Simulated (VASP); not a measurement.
# Li2Pd (P6/mmm) in VASP: a series of runs

The runs below take Li2Pd through single point, with PBEsol.

Everything below comes from runs of VASP 6.6.1. Logs are shortened: lines on timing, memory, paths and dates and some standing lists are left out, and cuts for length are marked.

## (1) The cell of the first run

Symmetry: P6/mmm, No. 191, hexagonal system. Conventional cell: a = 4.168 Å, b = 4.168 Å, c = 2.719 Å, α = 90.00°, β = 90.00°, γ = 120.00°. Within 3.6 Å of Pd (site symmetry 6/mmm) lie 2 Pd at 2.72 Å and 12 Li at 2.76 Å. Li (site symmetry -6m2) has 5 Li at 2.41 to 2.72 Å and 6 Pd at 2.76 Å within 3.2 Å.

## (2) Single point, PBEsol

INCAR reads:

```
SYSTEM = Li2Pd
  PREC = Accurate
  ENCUT = 520
  EDIFF = 1E-6
  ISMEAR = -1
  SIGMA = 0.1
  LREAL = .FALSE.
  LASPH = .TRUE.
  NELM = 80
  ALGO = Normal
  ISIF = 2
  LWAVE = .FALSE.
  LCHARG = .TRUE.
  GGA = PS
  LELF = .TRUE.
  LVHAR = .TRUE.
  NBANDS = 15
```

KPOINTS reads:

```
regular mesh
0
G
  7 7 5
  0 0 0
```

POSCAR reads:

```
Li2Pd
1.0
    4.1679059772      0.0000000000      0.0000000000
   -2.0839529886      3.6095124569      0.0000000000
    0.0000000000      0.0000000000      2.7192805483
Pd Li
1 2
Direct
    0.0000000000      0.0000000000      0.0000000000
    0.3333333333      0.6666666667      0.5000000000
    0.6666666667      0.3333333333      0.5000000000
```

Potentials or basis: VASP PAW PBE potentials, release 64 (Pd, Li_sv).

Started as:

```sh
$ cat potpaw_PBE.64/Pd/POTCAR potpaw_PBE.64/Li_sv/POTCAR > POTCAR
$ mpirun -np 1 vasp_std > vasp.out
```

OUTCAR:

```text
SYSTEM = Li2Pd
   PREC = Accurate
   ENCUT = 520
   EDIFF = 1E-6
   ISMEAR = -1
   LREAL = .FALSE.
   LASPH = .TRUE.
   NELM = 80
   ISIF = 2
   GGA = PS

 ion  position               nearest neighbor table
   1  0.000  0.000  0.000-   2 2.76   3 2.76   2 2.76   3 2.76   3 2.76   3 2.76   2 2.76   2 2.76
                             3 2.76   3 2.76   2 2.76   2 2.76
   2  0.333  0.667  0.500-   3 2.41   3 2.41   3 2.41   1 2.76   1 2.76   1 2.76   1 2.76   1 2.76
                             1 2.76
   3  0.667  0.333  0.500-   2 2.41   2 2.41   2 2.41   1 2.76   1 2.76   1 2.76   1 2.76   1 2.76
                             1 2.76

  LATTYP: Found a hexagonal cell.
 ALAT       =     4.1679059772
 C/A-ratio  =     0.6524332754

  Lattice vectors:

 A1 = (   4.1679059772,   0.0000000000,   0.0000000000)
 A2 = (  -2.0839529886,   3.6095124569,   0.0000000000)
 A3 = (   0.0000000000,   0.0000000000,   2.7192805483)

Analysis of symmetry for initial positions (statically):
=====================================================================
 Subroutine PRICEL returns:
 Original cell was already a primitive cell.

 Routine SETGRP: Setting up the symmetry group for a
 hexagonal supercell.

 Subroutine GETGRP returns: Found 24 space group operations
 (whereof 24 operations were pure point group operations)
 out of a pool of 24 trial point group operations.

The static configuration has the point symmetry D_6h.

Analysis of symmetry for dynamics (positions and initial velocities):
=====================================================================
 Subroutine PRICEL returns:
 Original cell was already a primitive cell.

 Routine SETGRP: Setting up the symmetry group for a
 hexagonal supercell.

 Subroutine GETGRP returns: Found 24 space group operations
 (whereof 24 operations were pure point group operations)
 out of a pool of 24 trial point group operations.

The dynamic configuration has the point symmetry D_6h.

 Subroutine INISYM returns: Found 24 space group operations
 (whereof 24 operations are pure point group operations),
 and found     1 'primitive' translations

----------------------------------------------------------------------------------------

                                     Primitive cell

  volume of cell :      40.9092

  direct lattice vectors                    reciprocal lattice vectors
     4.167905977  0.000000000  0.000000000     0.239928637  0.138522863  0.000000000
    -2.083952989  3.609512457  0.000000000     0.000000000  0.277045726  0.000000000
     0.000000000  0.000000000  2.719280548     0.000000000  0.000000000  0.367744329

  length of vectors
     4.167905977  4.167905977  2.719280548     0.277045726  0.277045726  0.367744329

  position of ions in fractional coordinates (direct lattice)
     0.000000000  0.000000000  0.000000000
     0.333333333  0.666666667  0.500000000
     0.666666667  0.333333333  0.500000000

  ion indices of the primitive-cell ions
   primitive index   ion index
                 1           1
                 2           2
                 3           3

----------------------------------------------------------------------------------------

 KPOINTS: regular mesh

Automatic generation of k-mesh.
 Grid dimensions read from file:
 generate k-points for:    7    7    5

 Generating k-lattice:

  Cartesian coordinates                     Fractional coordinates (reciprocal lattice)
     0.034275520  0.019788980  0.000000000     0.142857143  0.000000000  0.000000000
     0.000000000  0.039577961  0.000000000     0.000000000  0.142857143  0.000000000
     0.000000000  0.000000000  0.073548866     0.000000000  0.000000000  0.200000000

  Length of vectors
     0.039577961  0.039577961  0.073548866

  Shift w.r.t. Gamma in fractional coordinates (k-lattice)
     0.000000000  0.000000000  0.000000000

 Subroutine IBZKPT returns following result:
 ===========================================

 Found     24 irreducible k-points:

 Following reciprocal coordinates:
            Coordinates               Weight
  0.000000  0.000000  0.000000      1.000000
  0.142857  0.000000  0.000000      6.000000
  0.285714 -0.000000  0.000000      6.000000
  0.428571  0.000000  0.000000      6.000000
  0.142857  0.142857  0.000000      6.000000
  0.285714  0.142857  0.000000     12.000000
[... 16 lines left out ...]
  0.428571  0.142857  0.400000     12.000000
  0.285714  0.285714  0.400000     12.000000
   k-points           NKPTS =     24   k-points in BZ     NKDIM =     24   number of bands    NBANDS=     15
   number of dos      NEDOS =    301   number of ions     NIONS =      3
   total plane-waves  NPLWV =  20480
   dimension x,y,z NGX =    32 NGY =   32 NGZ =   20
   dimension x,y,z NGXF=    64 NGYF=   64 NGZF=   40
   ions per type =               1   2
   NGX,Y,Z   is equivalent  to a cutoff of  12.76, 12.76, 12.23 a.u.
   NGXF,Y,Z  is equivalent  to a cutoff of  25.53, 25.53, 24.45 a.u.
 SYSTEM =  Li2Pd
   PREC   = accura    normal or accurate (medium, high low for compatibility)
   ISTART =      0    job   : 0-new  1-cont  2-samecut
   ICHARG =      2    charge: 1-file 2-atom 10-const
   ISPIN  =      1    spin polarized calculation?
   LNONCOLLINEAR =      F non collinear calculations
   LSORBIT =      F    spin-orbit coupling
   LASPH  =      T    aspherical Exc in radial PAW
   ENCUT  =  520.0 eV  38.22 Ry    6.18 a.u.   7.75  7.75  5.06*2*pi/ulx,y,z
   NELM   =     80;   NELMIN=  2; NELMDL= -5     # of ELM steps
   EDIFF  = 0.1E-05   stopping-criterion for ELM
   LREAL  =      F    real-space projection
   EDIFFG = 0.1E-04   stopping-criterion for IOM
   NSW    =      0    number of steps for IOM
   IBRION =     -1    ionic relax: 0-MD 1-quasi-New 2-CG
   NFREE  =      0    steps in history (QN), initial steepest desc. (CG)
   ISIF   =      2    stress and relaxation
   ISYM   =      2    0-nonsym 1-usesym 2-fastsym
   POTIM  = 0.5000    time-step for ionic-motion
   TEBEG  =    0.0;   TEEND  =   0.0 temperature during run
   PSTRESS=    0.0 pullay stress
   NELECT =      16.0000    total number of electrons
   NUPDOWN=      -1.0000    fix difference up-down
   EMIN   =  10.00;   EMAX   =-10.00  energy-range for DOS
   EFERMI =   0.00;   METHOD = LEGACY
   ISMEAR =    -1;   SIGMA  =   0.10  broadening in eV -4-tet -1-fermi 0-gaus
   EFERMI_NEDOS =   21; number of points for ismear=-14 and -15
   IALGO  =     38    algorithm
   IMIX   =      4    mixing-type and parameters
     AMIX     =   0.40;   BMIX     =  1.00
     AMIX_MAG =   1.60;   BMIX_MAG =  1.00
  volume/ion in A,a.u.               =      13.64        92.02
  Fermi-wavevector in a.u.,A,eV,Ry     =   1.197222  2.262421 19.501780  1.433340
  Thomas-Fermi vector in A             =   2.333142
   LORBIT       =      0    0 simple, 1 ext, 2 COOP (PROOUT), +10 PAW based schemes
   GGA     = PS    functional components
   LHFCALC =     F    Hartree Fock is set to
   AEXX    =    0.0000 exact exchange contribution
   IVDW    =     0    specifies the selected vdW correction
   LEPSILON=     F    determine dielectric tensor
   LRPA    =     F    only Hartree local field effects (RPA)
 non-spin polarized calculation
  energy-cutoff  :      520.00
  volume of cell :       40.91
 maximum number of plane-waves:      1114
 NGX is ok and might be reduce to    32
   NGX = 15   NGY = 15   NGZ = 11

 number of electron      16.0000001 magnetization

 Free energy of the ion-electron system (eV)
  ---------------------------------------------------
  ext. energy  EPLUGINS =         0.00000000
  ---------------------------------------------------
  free energy    TOTEN  =       -10.76873850 eV

  energy without entropy =      -10.72233385  energy(sigma->0) =      -10.74553618

 E-fermi :   4.5391     XC(G=0): -10.0645

 val. band max:        4.5267810871   @ k =   0.4286   0.1429   0.2000
 cond. band min:       4.5670917094   @ k =   0.4286   0.0000   0.4000
 fundamental gap:      0.0403106223
 Fermi energy:         4.5391210583

 k-point     1 :       0.0000    0.0000    0.0000
  band No.  band energies     occupation
      1     -40.4860      2.00000
      2     -40.3703      2.00000
      3      -0.5877      2.00000
      4       0.9780      2.00000
      5       1.6542      2.00000
      6       1.6542      2.00000
      7       3.5495      1.99990
      8       3.5495      1.99990
      9       8.9536      0.00000
     10       8.9536      0.00000
     11      10.3530      0.00000
     12      10.3530      0.00000
     13      13.9409      0.00000
     14      15.3324      0.00000
     15      15.8578      0.00000

 k-point     2 :       0.1429    0.0000    0.0000
  band No.  band energies     occupation
      1     -40.4808      2.00000
      2     -40.3751      2.00000
      3      -0.4370      2.00000
      4       1.0220      2.00000
      5       1.6509      2.00000
      6       1.7693      2.00000
      7       3.5302      1.99992
      8       3.5458      1.99990
      9       7.3943      0.00000
     10       7.7966      0.00000
     11      11.3137      0.00000
     12      11.8028      0.00000
     13      14.4037      0.00000
     14      16.1115      0.00000
     15      16.1587      0.00000
[... 365 lines left out ...]
      3       1.2110      2.00000
      4       1.3419      2.00000
      5       2.0639      2.00000
      6       2.6848      2.00000
      7       3.3849      1.99998
      8       4.8712      0.06976
      9       5.4500      0.00022
     10       8.4673      0.00000
     11      10.6622      0.00000
     12      11.8869      0.00000
     13      12.7385      0.00000
     14      14.6583      0.00000
     15      16.8484      0.00000

 k-point    24 :       0.2857    0.2857    0.4000
  band No.  band energies     occupation
      1     -40.4167      2.00000
      2     -40.3961      2.00000
      3       1.2324      2.00000
      4       1.2897      2.00000
      5       2.3057      2.00000
      6       2.4527      2.00000
      7       3.3525      1.99999
      8       4.8368      0.09696
      9       6.1914      0.00000
     10       7.3481      0.00000
     11      11.0558      0.00000
     12      11.9355      0.00000
     13      12.1410      0.00000
     14      15.5150      0.00000
     15      17.4760      0.00000

------------------------ aborting loop because EDIFF is reached ----------------------------------------

  FORCE on cell =-STRESS in cart. coord.  units (eV):
  Direction    XX          YY          ZZ          XY          YZ          ZX
  --------------------------------------------------------------------------------------
  -------------------------------------------------------------------------------------
  Total       -0.0105334     -0.0105334     -0.0344314      0.0000000     -0.0000000     -0.0000000
  in kB       -0.4125316     -0.4125316     -1.3484802      0.0000000     -0.0000000     -0.0000000
  external PRESSURE =      -0.7245145 kB  Pullay stress =       0.0000000 kB

 VOLUME and BASIS-vectors are now :
 -----------------------------------------------------------------------------
  energy-cutoff  :      520.00
  volume of cell :       40.91
      direct lattice vectors                 reciprocal lattice vectors
     4.167905977  0.000000000  0.000000000     0.239928637  0.138522863  0.000000000
    -2.083952989  3.609512457  0.000000000     0.000000000  0.277045726  0.000000000
     0.000000000  0.000000000  2.719280548     0.000000000  0.000000000  0.367744329

 POSITION                                       TOTAL-FORCE (eV/Angst)
 -----------------------------------------------------------------------------------
      0.00000      0.00000      0.00000         0.000000      0.000000      0.000000
     -0.00000      2.40634      1.35964         0.000000     -0.000000      0.000000
      2.08395      1.20317      1.35964        -0.000000      0.000000     -0.000000
 -----------------------------------------------------------------------------------
    total drift:                                0.000000     -0.000000     -0.000000

  FREE ENERGIE OF THE ION-ELECTRON SYSTEM (eV)
  ---------------------------------------------------
  free  energy   TOTEN  =       -10.7687385022 eV

  energy  without entropy=      -10.7223338489  energy(sigma->0) =      -10.74553618
```

It took 23 s on 1 thread of Intel Xeon 8259CL, shared host; peak memory 0.16 GiB.

What came out:

```
Free energy            : -10.7687 eV
Band gap on the k mesh : zero (bands 8 and 9 overlap by 1.35 eV)
```

Levels at points of the mesh, in eV from the Fermi level:
| k point | band 6 | band 7 | band 8 | band 9 | band 10 | band 11 |
| --- | --- | --- | --- | --- | --- | --- |
| (0.00, 0.00, 0.00) | -2.88 | -0.99 | -0.99 | 4.41 | 4.41 | 5.81 |

Caveat: the k points lie up to 0.46 Å⁻¹ apart, too coarse for converged energies and pressures of a metal; the cutoff is under 1.25 times the usual one of these potentials, so pressure, stress and relaxed cells hold a basis-set (Pulay) error; the PAW data sets were made with another functional, which shifts forces and pressure a little.

## (3) Single point, PBEsol

This run uses another cell than the first one, of 13.37 Å³/atom.

INCAR reads:

```
SYSTEM = Li2Pd
PREC = Accurate ; ENCUT = 520
EDIFF = 1E-6 ; ISMEAR = -1
SIGMA = 0.1 ; LREAL = .FALSE.
LASPH = .TRUE. ; NELM = 60
ALGO = Normal ; ISIF = 2
LWAVE = .FALSE. ; LCHARG = .FALSE.
GGA = PS ; NBANDS = 15
```

KPOINTS reads:

```
Automatic mesh
0
G
  6 6 8
  0 0 0
```

POSCAR reads:

```
Li2Pd
1.0
    4.1515215230      0.0000000000      0.0000000000
   -2.0757607615      3.5953231033      0.0000000000
    0.0000000000      0.0000000000      2.6873501716
Pd Li
1 2
Direct
    0.0000000000      0.0000000000      0.0000000000
    0.3333333333      0.6666666667      0.5000000000
    0.6666666667      0.3333333333      0.5000000000
```

Potentials or basis: VASP PAW PBE potentials, release 64 (Pd, Li_sv).

Started as:

```sh
$ cat potpaw_PBE.64/Pd/POTCAR potpaw_PBE.64/Li_sv/POTCAR > POTCAR
$ mpirun -np 1 vasp_std > vasp.out
```

Wall time 30 s (1 thread of Intel Xeon 8259CL, shared host); peak memory 0.16 GiB.

It converged, with:

| Item | Value |
| --- | --- |
| Free energy | -10.8961 eV |
| Band gap on the k mesh | zero (bands 8 and 9 overlap by 2.51 eV) |

Levels at points of the mesh, in eV from the Fermi level:
| k point | band 6 | band 7 | band 8 | band 9 | band 10 | band 11 |
| --- | --- | --- | --- | --- | --- | --- |
| (0.00, 0.00, 0.00) | -2.93 | -0.94 | -0.94 | 4.44 | 4.44 | 5.89 |
| (0.50, 0.00, 0.00) | -1.69 | -1.59 | -1.04 | -0.96 | 0.95 | 7.52 |
| (0.00, 0.00, 0.50) | -2.05 | -2.05 | 0.89 | 1.99 | 6.83 | 6.83 |
| (0.50, 0.00, 0.50) | -1.68 | -0.97 | 0.76 | 1.46 | 4.14 | 7.20 |

Caveat: the cutoff is under 1.25 times the usual one of these potentials, so pressure, stress and relaxed cells hold a basis-set (Pulay) error; the PAW data sets were made with another functional, which shifts forces and pressure a little.

(Part 1 of 2 ends here.)
